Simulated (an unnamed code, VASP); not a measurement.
# Cross-check of AlO (Al2O2 bilayer, AA') between VASP and the unnamed code, part 2 of 2

One calculation is typed for both programs; each brings its own data sets. How far apart do they land? Of the first pair: The structure shown is the start of the unnamed-code relaxation below; VASP solves that cell, so the two are compared at the walk's first step.

VASP 6.6.1 and the unnamed code.

So far: Set-up; the unnamed code: relaxation, PBE with D4.

## Step 3: VASP: single point, PBE with D4, start cell, pair 1

Level of this step: PBE with D4; plane waves and PAW (O, Al) (VASP).

The same cell, functional, mesh and smearing now go to VASP, with its own data sets.

Lines of VASP's logs that name or quote its potential files are left out.

INCAR reads:

```
SYSTEM = AlO
PREC = Accurate
ENCUT = 520
EDIFF = 1E-06
NELM = 120
ISMEAR = -1
SIGMA = 0.05
LREAL = .FALSE.
ALGO = Normal
GGA = PE
IVDW = 13
NBANDS = 26
LORBIT = 11
LWAVE = .FALSE.
LCHARG = .FALSE.
ISIF = 2
LDIPOL = .TRUE.
IDIPOL = 3
DIPOL = 0.5 0.5 0.5
LVHAR = .TRUE.
LASPH = .TRUE.
GGA_COMPAT = .FALSE.
EFERMI = MIDGAP
NELMDL = -8
KPAR = 2
```

POSCAR reads:

```
AlO
1.0
    2.9640000000      0.0000000000      0.0000000000
   -1.4820000000      2.5668990000      0.0000000000
    0.0000000000      0.0000000000     53.0422850000
O Al
4 4
Direct
    0.3333333334      0.6666666667      0.3959105457
    0.3333333334      0.6666666667      0.4726633194
    0.0000000000      0.0000000001      0.5273366806
    0.0000000000      0.0000000001      0.6040894543
    0.0000000000      0.0000000001      0.4114749393
    0.0000000000      0.0000000001      0.4570989165
    0.3333333334      0.6666666667      0.5429010835
    0.3333333334      0.6666666667      0.5885250607
```

KPOINTS reads:

```
Automatic mesh
0
Gamma
12 12 1
0 0 0
```

Potentials, in the order of the species: O and Al (PBE family, release 64).

Started as:

```sh
mpirun -np 2 vasp_std
```

Numbers of over 12 decimals in the logs are rounded to 6 here.

Output:

```text
[banner, memory and clock lines left out]
running    2 mpi-ranks, on    1 nodes
 distrk:  each k-point on    1 cores,    2 groups
 distr:  one band on    1 cores,    1 groups

 POSCAR found type information on POSCAR O Al
 POSCAR found :  2 types and       8 ions
 LDA part: xc-table for (Slater+PW92), standard interpolation
|                                                                             |
|           W    W    AA    RRRRR   N    N  II  N    N   GGGG   !!!           |
|           W    W   A  A   R    R  NN   N  II  NN   N  G    G  !!!           |
|           W    W  A    A  R    R  N N  N  II  N N  N  G       !!!           |
|           W WW W  AAAAAA  RRRRR   N  N N  II  N  N N  G  GGG   !            |
|           WW  WW  A    A  R   R   N   NN  II  N   NN  G    G                |
|           W    W  A    A  R    R  N    N  II  N    N   GGGG   !!!           |
|                                                                             |
|     One of the lattice vectors is very long (>50 A), but AMIN is rather     |
|     large. This can spoil convergence since charge sloshing might occur     |
|     along the long lattice vector. If problems with convergence are         |
|     observed, try to decrease AMIN to a smaller value (e.g. 0.01).          |
|     Note: This warning only applies if the self-consistency cycle is        |
|     used.                                                                   |
|                                                                             |

 POSCAR, INCAR and KPOINTS ok, starting setup
 FFT: planning ... GRIDC
 FFT: planning ... GRID_SOFT
 FFT: planning ... GRID
 WAVECAR not read
 entering main loop
       N       E                     dE             d eps       ncg     rms          rms(c)
DAV:   1     0.316040399909E+03    0.31604E+03   -0.13469E+04  1100   0.102E+03
DAV:   2     0.334536793715E+01   -0.31270E+03   -0.29484E+03  1412   0.238E+02
DAV:   3    -0.562811125421E+02   -0.59626E+02   -0.59002E+02  1180   0.115E+02
DAV:   4    -0.579328277722E+02   -0.16517E+01   -0.16485E+01  1236   0.232E+01
DAV:   5    -0.579566679112E+02   -0.23840E-01   -0.23826E-01  1312   0.271E+00
DAV:   6    -0.579573239053E+02   -0.65599E-03   -0.65584E-03  1248   0.473E-01
DAV:   7    -0.579573507879E+02   -0.26883E-04   -0.26881E-04  1360   0.895E-02
DAV:   8    -0.579573518233E+02   -0.10354E-05   -0.10357E-05  1208   0.180E-02    0.150E+01
DAV:   9    -0.521148493780E+02    0.58425E+01   -0.30245E+01  1144   0.331E+01    0.681E+00
DAV:  10    -0.519870763482E+02    0.12777E+00   -0.13524E+00  1112   0.711E+00    0.340E+00
DAV:  11    -0.519581791871E+02    0.28897E-01   -0.18586E-01  1212   0.296E+00    0.116E+00
DAV:  12    -0.519537035786E+02    0.44756E-02   -0.41172E-02  1276   0.122E+00    0.272E-01
DAV:  13    -0.519522588413E+02    0.14447E-02   -0.56884E-03  1210   0.483E-01    0.937E-02
DAV:  14    -0.519519308880E+02    0.32795E-03   -0.57765E-04  1214   0.162E-01    0.567E-02
[...]
DAV:  20    -0.519524691267E+02   -0.94281E-04   -0.15592E-05  1154   0.200E-02    0.593E-03
DAV:  21    -0.519525515853E+02   -0.82459E-04   -0.51302E-06   974   0.105E-02    0.184E-03
DAV:  22    -0.519525856994E+02   -0.34114E-04   -0.96620E-07   908   0.409E-03    0.973E-04
DAV:  23    -0.519526133809E+02   -0.27682E-04   -0.11222E-06   904   0.389E-03    0.510E-04
DAV:  24    -0.519526207069E+02   -0.73259E-05   -0.16371E-07   874   0.164E-03    0.425E-04
DAV:  25    -0.519526258560E+02   -0.51492E-05   -0.11106E-07   812   0.127E-03    0.221E-04
DAV:  26    -0.519526271437E+02   -0.12877E-05   -0.20155E-08   802   0.508E-04    0.107E-04
DAV:  27    -0.519526277087E+02   -0.56499E-06   -0.61168E-09   724   0.423E-04
   1 F= -.53465538E+02 E0= -.53465538E+02  d E =-.454031E-07
```

Hardware: 2 MPI ranks of AMD EPYC 9R14 (Zen 4), shared host.

From OUTCAR (step 3):

```text
ion  position               nearest neighbor table
   1  0.333  0.667  0.396-   5 1.90   5 1.90   5 1.90
   2  0.333  0.667  0.473-   6 1.90   6 1.90   6 1.90
   3  0.000  0.000  0.527-   7 1.90   7 1.90   7 1.90
   4  0.000  0.000  0.604-   8 1.90   8 1.90   8 1.90
   5  0.000  0.000  0.411-   1 1.90   1 1.90   1 1.90   6 2.42
   6  0.000  0.000  0.457-   2 1.90   2 1.90   2 1.90   5 2.42
   7  0.333  0.667  0.543-   3 1.90   3 1.90   3 1.90   8 2.42
   8  0.333  0.667  0.589-   4 1.90   4 1.90   4 1.90   7 2.42

  LATTYP: Found a hexagonal cell.
 ALAT       =     2.9640000000
 C/A-ratio  =    17.8955077598

 Subroutine GETGRP returns: Found 12 space group operations
 (whereof  6 operations were pure point group operations)

The static configuration has the point symmetry C_3v.
 The point group associated with its full space group is D_3d.

 Found     19 irreducible k-points:

   k-points           NKPTS =     19   k-points in BZ     NKDIM =     19   number of bands    NBANDS=     26

   dimension x,y,z NGX =    24 NGY =   24 NGZ =  400
   dimension x,y,z NGXF=    48 NGYF=   48 NGZF=  800

   ENCUT  =  520.0 eV  38.22 Ry    6.18 a.u.   5.51  5.51 98.62*2*pi/ulx,y,z

   NELECT =      36.0000    total number of electrons

 k-points in reciprocal lattice and weights: Automatic mesh
   0.00000000  0.00000000  0.00000000       0.007
   0.08333333  0.00000000  0.00000000       0.042
   0.16666667  0.00000000  0.00000000       0.042
   0.25000000  0.00000000  0.00000000       0.042
   0.33333333 -0.00000000  0.00000000       0.042
   0.41666667 -0.00000000  0.00000000       0.042
   0.50000000  0.00000000  0.00000000       0.021
   0.08333333  0.08333333  0.00000000       0.042
   0.16666667  0.08333333  0.00000000       0.083
[...]
0.33333333  0.25000000  0.00000000       0.083
   0.33333333  0.33333333  0.00000000       0.014

 dipolmoment           0.000000      0.000000      0.000000 electrons x Angstroem

 average (electrostatic) potential at core
       1 -78.9080       2 -78.9091       3 -78.9091       4 -78.9080       5 -83.4591
       6 -83.4610       7 -83.4610       8 -83.4591

 E-fermi :  -3.4732

 k-point     1 :       0.0000    0.0000    0.0000
  band No.  band energies     occupation
    ...
     14      -6.6489      2.00000
     15      -6.6365      2.00000
     16      -6.6365      2.00000
     17      -5.7831      2.00000
     18      -5.3344      2.00000
     19      -1.3444      0.00000
     20      -0.9526      0.00000
     21       1.3510      0.00000
     22       1.6494      0.00000
     23       2.7785      0.00000
    ...

 k-point     2 :       0.0833    0.0000    0.0000
  band No.  band energies     occupation
    ...
     14      -6.7139      2.00000
     15      -6.7004      2.00000
     16      -6.6858      2.00000
     17      -5.6166      2.00000
     18      -5.2454      2.00000
     19      -1.0150      0.00000
     20      -0.6638      0.00000
     21       1.6210      0.00000
     22       1.9169      0.00000
     23       2.9296      0.00000
    ...

 k-point     3 :       0.1667    0.0000    0.0000
  band No.  band energies     occupation
    ...
     14      -6.8520      2.00000
     15      -6.8371      2.00000
     16      -6.8177      2.00000
     17      -5.3688      2.00000
     18      -5.0968      2.00000
     19      -0.2749      0.00000
     20      -0.0183      0.00000
     21       2.1205      0.00000
     22       2.3730      0.00000
     23       3.2546      0.00000
    ...

  DFT-D4 for vdW energy calculation

  Edisp (eV):   -1.51291

  Total      -5.58481    -5.58480    -0.90203    -0.00000     0.00000    -0.00000
  in kB     -22.17223   -22.17223    -3.58115    -0.00000     0.00000    -0.00000
  external pressure =      -15.98 kB  Pullay stress =        0.00 kB

  energy-cutoff  :      520.00
  volume of cell :      403.56
      direct lattice vectors                 reciprocal lattice vectors
     2.964000000  0.000000000  0.000000000     0.337381916  0.194787563  0.000000000
    -1.482000000  2.566899000  0.000000000     0.000000000  0.389575125  0.000000000
     0.000000000  0.000000000 53.042285000     0.000000000  0.000000000  0.018852883

 POSITION                                       TOTAL-FORCE (eV/Angst)
 -----------------------------------------------------------------------------------
      0.00000      1.71127     21.00000         0.000000      0.000000      2.256308
      0.00000      1.71127     25.07114         0.000000     -0.000000     -2.266408
     -0.00000      0.00000     27.97114         0.000000      0.000000      2.266408
     -0.00000      0.00000     32.04229        -0.000000     -0.000000     -2.256308
     -0.00000      0.00000     21.82557         0.000000      0.000000     -3.702501
     -0.00000      0.00000     24.24557        -0.000000      0.000000      3.781454
      0.00000      1.71127     28.79671        -0.000000      0.000000     -3.781454
      0.00000      1.71127     31.21671        -0.000000      0.000000      3.702501
 -----------------------------------------------------------------------------------
    total drift:                               -0.000000     -0.000001      0.000000

  FREE ENERGIE OF THE ION-ELECTRON SYSTEM (eV)
  ---------------------------------------------------
  free  energy   TOTEN  =       -53.4655379937 eV

  energy  without entropy=      -53.4655379483  energy(sigma->0) =      -53.46553797

 vacuum level on the upper side and lower side of the slab         2.918         2.918

 total charge
# of ion       s       p       d       tot
------------------------------------------
    1        1.562   3.493   0.000   5.055
    2        1.563   3.494   0.000   5.056
    3        1.563   3.494   0.000   5.056
    4        1.562   3.493   0.000   5.055
    5        0.378   0.393   0.000   0.771
    6        0.378   0.393   0.000   0.771
    7        0.378   0.393   0.000   0.771
    8        0.378   0.393   0.000   0.771
--------------------------------------------------
tot          7.764  15.543   0.000  23.307

[... 3 further parts left out ...]
```

The gap is read on the k-mesh alone, so it is an upper bound where the band edges lie off the mesh.

## Step 4: Side by side

Known differences besides the potentials themselves: the unnamed code cuts the interaction across the vacuum, VASP repeats the sheet with a dipole correction (LDIPOL); the cutoff is 420 eV in the unnamed code and 520 eV in VASP. Total energies have different zeros and are not compared.

Forces (eV/Å; atoms numbered as in POSCAR):

```
atom       unnamed x, y, z          VASP x, y, z
  O1   0.000, 0.000, 2.239   0.000, 0.000, 2.256
  O2  0.000, 0.000, -2.247  0.000, 0.000, -2.266
  O3   0.000, 0.000, 2.247   0.000, 0.000, 2.266
  O4  0.000, 0.000, -2.239  0.000, 0.000, -2.256
 Al5  0.000, 0.000, -3.689  0.000, 0.000, -3.703
 Al6   0.000, 0.000, 3.771   0.000, 0.000, 3.781
 Al7  0.000, 0.000, -3.771  0.000, 0.000, -3.781
 Al8   0.000, 0.000, 3.689   0.000, 0.000, 3.703
```

The forces differ by 9.1 meV/Å r.m.s., which is 0.5 % of the r.m.s. force of 1.785 eV/Å (both taken over all components). Where the cell holds vacuum, a pressure given here is an average over it and none of the material.

## Step 5: unnamed code: relaxation, PBE with D4

This run makes the geometry at which the two programs are then compared.

The structure compared here is the end of the unnamed-code relaxation.

This is the run of step 2 again, met here at its other cell.

## Step 6: VASP: single point, PBE with D4, relaxed cell, pair 2

The same cell, functional, mesh and smearing now go to VASP, with its own data sets.

INCAR is that of step 3.

POSCAR reads:

```
AlO
1.0
    2.9554486587      0.0000000000      0.0000000000
   -1.4777243293      2.5594936180      0.0000000000
    0.0000000000      0.0000000000     53.0422852694
O Al
4 4
Direct
    0.3333333334      0.6666666667      0.4021601012
    0.3333333334      0.6666666667      0.4760600637
    0.0000000000      0.0000000001      0.5239399363
    0.0000000000      0.0000000001      0.5978398988
    0.0000000000      0.0000000001      0.4146603270
    0.0000000000      0.0000000001      0.4637470296
    0.3333333334      0.6666666667      0.5362529704
    0.3333333334      0.6666666667      0.5853396730
```

KPOINTS is that of step 3.

Started as:

```sh
mpirun -np 2 vasp_std
```

Output:

```text
[banner, memory and clock lines left out]
running    2 mpi-ranks, on    1 nodes
[...]
LDA part: xc-table for (Slater+PW92), standard interpolation
 [... a notice as in an earlier step ...]

 POSCAR, INCAR and KPOINTS ok, starting setup
[...]
entering main loop
       N       E                     dE             d eps       ncg     rms          rms(c)
DAV:   1     0.318690242660E+03    0.31869E+03   -0.13669E+04  1100   0.102E+03
DAV:   2    -0.970950772504E+00   -0.31966E+03   -0.30116E+03  1454   0.241E+02
DAV:   3    -0.581108440360E+02   -0.57140E+02   -0.56682E+02  1194   0.115E+02
DAV:   4    -0.595695335921E+02   -0.14587E+01   -0.14565E+01  1260   0.224E+01
[...]
DAV:  25    -0.529377936902E+02   -0.65151E-05   -0.13651E-07   790   0.126E-03    0.315E-04
DAV:  26    -0.529377947794E+02   -0.10892E-05   -0.18346E-08   864   0.696E-04    0.938E-05
DAV:  27    -0.529377953538E+02   -0.57449E-06   -0.68805E-09   762   0.434E-04
   1 F= -.54537795E+02 E0= -.54537795E+02  d E =-.481856E-06
```

OUTCAR, selected parts (step 6):

```text
  Edisp (eV):   -1.60000

  Total       0.00697     0.00697    -0.17669     0.00000     0.00000     0.00000
  in kB       0.02782     0.02782    -0.70554     0.00000     0.00000     0.00000
  external pressure =       -0.22 kB  Pullay stress =        0.00 kB

 POSITION                                       TOTAL-FORCE (eV/Angst)
 -----------------------------------------------------------------------------------
      0.00000      1.70633     21.33149        -0.000000      0.000000      0.026068
      0.00000      1.70633     25.25131         0.000000     -0.000000     -0.029552
     -0.00000      0.00000     27.79097        -0.000000      0.000000      0.029552
     -0.00000      0.00000     31.71079         0.000000     -0.000000     -0.026068
     -0.00000      0.00000     21.99453         0.000000      0.000000     -0.027361
     -0.00000      0.00000     24.59820         0.000000      0.000000      0.026152
      0.00000      1.70633     28.44408        -0.000000      0.000000     -0.026152
      0.00000      1.70633     31.04775        -0.000000      0.000000      0.027361
 -----------------------------------------------------------------------------------
    total drift:                               -0.000000     -0.000001      0.000000

  FREE ENERGIE OF THE ION-ELECTRON SYSTEM (eV)
  ---------------------------------------------------
  free  energy   TOTEN  =       -54.5377952933 eV

  energy  without entropy=      -54.5377948115  energy(sigma->0) =      -54.53779505

[... 1 part as in an earlier step ...]

[... 2 further parts left out ...]
[key lines of the parts left out:]
E-fermi :  -1.6570
```

## Step 7: Comparison

Compared:

| quantity | unnamed code | VASP | difference |
| --- | --- | --- | --- |
| gap on the k mesh (eV) | 1.170 | 1.179 | -0.009 |

The largest component of a force difference here is 30 meV/Å. A gap on the mesh is an upper bound, since the band edges may lie between its points. Where the cell holds vacuum, a pressure given here is an average over it and none of the material.

## Step 8: Summary of results

| Property | Result |
| --- | --- |
| r.m.s. force difference (single point, PBE with D4, start cell, pair 1) | 0.51 % of the r.m.s. force |
| r.m.s. force difference (single point, PBE with D4, relaxed cell, pair 2) | 16 meV/Å |

In words: The r.m.s. force difference is 16 meV/Å (single point, PBE with D4, relaxed cell, pair 2), beyond the 12 meV/Å picked in this series as the mark of a large difference. What causes the difference of the single point, PBE with D4, relaxed cell, pair 2 pair stays open here. Such differences can come from data sets, numerical settings and the points named under the comparisons, not from the functional's error against experiment.

[Lines on the potential files, build, host, timing and source positions are cut from VASP's logs without a mark.]

[Logs are printed without paths, hosts, clocks, repeated set-up lines and the standing remarks that a program may print on its own settings, such as how far it seeks lower states.]

[Hosts, paths, dates, database ids (printed as entryN), source tags and the programs' standing remarks are cut or masked in the printed files.]

[VASP runs that did not converge can be left out without a line of their own.]
